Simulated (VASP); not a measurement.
All values below come from PBE GGA, VASP's PBE PAW potentials (set 64) (plane waves; VASP).

VASP ran on this input.

**KPOINTS**
```
Automatic mesh
0
Gamma
14 14 2
0 0 0
```

POSCAR:
```
Cu, (111) planes slid
1
    2.5526550000     0.0000000000     0.0000000000
   -1.2763280000     2.2106640000     0.0000000000
    0.7977050000     0.4605550000    18.7581100000
Cu
9
Direct
 -0.0000420000  -0.0000210000   0.0001000000
  0.6203290000   0.3101640000   0.1112110000
  0.2406990000   0.6203500000   0.2223220000
 -0.1389310000  -0.0694650000   0.3334330000
  0.4814400000   0.2407200000   0.4445440000
  0.1018100000   0.5509050000   0.5556560000
 -0.2778190000  -0.1389100000   0.6667670000
  0.3425510000   0.1712750000   0.7778780000
 -0.0370790000   0.4814610000   0.8889890000
```

### INCAR
```
! general
SYSTEM =Cu, (111) planes slid
PREC   =Normal
ENCUT  =400
LREAL  =Auto   ! projection in real space or not
LASPH  =.TRUE.
SYMPREC=1E-4

! electronic loop
EDIFF  =1E-5   ! SCF stop (eV)
NELM   =100   ! most electronic steps
NELMIN =4
ALGO   =Normal   ! blocked Davidson
LMAXMIX=4

! smearing
ISMEAR =1   ! Methfessel-Paxton
SIGMA  =0.1   ! width (eV)

! functional
GGA    =PE   ! PBE

! ions
IBRION =2   ! conjugate gradients
NSW    =0
ISIF   =2   ! forces and stress, cell fixed
EDIFFG =-0.03

! output
LWAVE  =.TRUE.
LCHARG =.FALSE.
```

POTCAR, in this order: Cu (PBE.64 set). Program: vasp_std.

Output of the run:

File OSZICAR:
```
       N       E                     dE             d eps       ncg     rms          rms(c)
DAV:   1     0.860707850792E+03    0.86071E+03   -0.35211E+04 13692   0.248E+03
DAV:   2     0.774355457681E+02   -0.78327E+03   -0.76303E+03 13452   0.477E+02
DAV:   3    -0.370621733966E+02   -0.11450E+03   -0.10559E+03 13616   0.233E+02
DAV:   4    -0.415113787924E+02   -0.44492E+01   -0.43970E+01 14932   0.666E+01
DAV:   5    -0.415850282036E+02   -0.73649E-01   -0.73595E-01 15578   0.899E+00    0.230E+01
DAV:   6    -0.364504313542E+02    0.51346E+01   -0.87036E+01 14307   0.131E+02    0.113E+01
DAV:   7    -0.334620910798E+02    0.29883E+01   -0.14316E+01 15496   0.726E+01    0.316E+00
DAV:   8    -0.335384461738E+02   -0.76355E-01   -0.39470E+00 16336   0.486E+01    0.147E+00
DAV:   9    -0.335154512257E+02    0.22995E-01   -0.73491E-01 17549   0.187E+01    0.164E+00
DAV:  10    -0.335011656366E+02    0.14286E-01   -0.25229E-01 15746   0.118E+01    0.126E+00
DAV:  11    -0.334957053910E+02    0.54602E-02   -0.48621E-02 14881   0.283E+00    0.109E+00
DAV:  12    -0.334775047614E+02    0.18201E-01   -0.36818E-02 15296   0.268E+00    0.394E-01
DAV:  13    -0.334752269558E+02    0.22778E-02   -0.11057E-02 16770   0.161E+00    0.950E-02
DAV:  14    -0.334752955003E+02   -0.68544E-04   -0.21585E-03 15163   0.874E-01    0.546E-02
DAV:  15    -0.334752753293E+02    0.20171E-04   -0.39161E-04 14765   0.377E-01    0.376E-02
DAV:  16    -0.334752660348E+02    0.92945E-05   -0.67368E-05 13949   0.225E-01
   1 F= -.33475266E+02 E0= -.33475262E+02  d E =-.132086E-04
```

**OUTCAR**
```
------------------------ aborting loop because EDIFF is reached ----------------------------------------
  FORCE on cell =-STRESS in cart. coord.  units (eV):
  Direction    XX          YY          ZZ          XY          YZ          ZX
  --------------------------------------------------------------------------------------
  Total        0.7643856      1.2100546      1.0502337     -0.3859612      0.0951150      0.1647582
  in kB       11.5696205     18.3151974     15.8961741     -5.8418483      1.4396451      2.4937543
  external PRESSURE =      15.2603307 kB  Pullay stress =       0.0000000 kB
  volume of cell :      105.85
      direct lattice vectors                 reciprocal lattice vectors
     2.552655000  0.000000000  0.000000000     0.391748983  0.226176477 -0.022212623
    -1.276328000  2.210664000  0.000000000     0.000000000  0.452352777 -0.011106307
     0.797705000  0.460555000 18.758110000     0.000000000  0.000000000  0.053310275
 POSITION                                       TOTAL-FORCE (eV/Angst)
 -----------------------------------------------------------------------------------
      1.27633      2.21066      0.00188         0.053088      0.030650      0.227219
      1.27633      0.73689      2.08611         0.010203      0.005891      0.023858
     -0.00000      1.47378      4.17034        -0.000338     -0.000195     -0.004733
      1.27633      2.21066      6.25457        -0.001973     -0.001139     -0.004918
      1.27633      0.73689      8.33881         0.000000     -0.000000      0.000000
     -0.00000      1.47378     10.42306         0.001973      0.001139      0.004918
      1.27633      2.21066     12.50729         0.000338      0.000195      0.004733
      1.27633      0.73689     14.59152        -0.010203     -0.005891     -0.023858
      2.55265      1.47378     16.67575        -0.053088     -0.030650     -0.227219
 -----------------------------------------------------------------------------------
    total drift:                               -0.000800     -0.000446      0.001375
  FREE ENERGIE OF THE ION-ELECTRON SYSTEM (eV)
  ---------------------------------------------------
  free  energy   TOTEN  =       -33.4752660348 eV

  energy  without entropy=      -33.4752528262  energy(sigma->0) =      -33.47526163
```
(Selected blocks of OUTCAR.)

The cell is a supercell, built from Cu (fcc).
